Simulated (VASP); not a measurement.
Elastic constants (GPa) of a crystal from VASP with PBEsol GGA, VASP's PBE PAW potentials (set 64):

```tsv
	xx	yy	zz	yz	xz	xy
xx	7.2	2.5	0.2	0.0	0.0	0.0
yy	2.5	15.1	12.4	0.0	0.0	0.0
zz	0.2	12.4	30.6	0.0	0.0	0.0
yz	0.0	0.0	0.0	15.8	0.0	0.0
xz	0.0	0.0	0.0	0.0	1.8	0.0
xy	0.0	0.0	0.0	0.0	0.0	3.0
```

**Question.** Work out the Voigt, Reuss and Hill moduli, Young's modulus and Poisson's ratio.

**Answer.** All eigenvalues are positive (smallest 1.8 GPa), so the crystal is elastically stable. K_V = (C11+C22+C33+2(C12+C13+C23))/9 = (52.9 + 2×15.1)/9 = 9.2 GPa; G_V = (52.9 − 15.1 + 3×20.6)/15 = 6.6 GPa. From the compliances, K_R = 5.6 GPa and G_R = 3.4 GPa. Hill: K = 7.4 GPa, G = 5.0 GPa, E = 9KG/(3K+G) = 12.3 GPa, ν = (3K−2G)/(2(3K+G)) = 0.224. K/G = 1.48, below Pugh's 1.75; universal anisotropy A^U = 5.36.

**Question.** With a density of 2.23 g/cm³, what are the mean sound speeds?

**Answer.** v_l = √((K+4G/3)/ρ) = 2.52 km/s and v_t = √(G/ρ) = 1.50 km/s. The crystal is solid chlorine (space group Cmce), orthorhombic and built of Cl₂ molecules. Dispersion helps hold these together, and PBEsol was run without a correction for it, so the soft constants and the moduli are uncertain.

The structure comes from a computed database's Cl entry (Cmce); how it stands against other phases isn't given here. It was relaxed first, which changed the volume by -6 %.
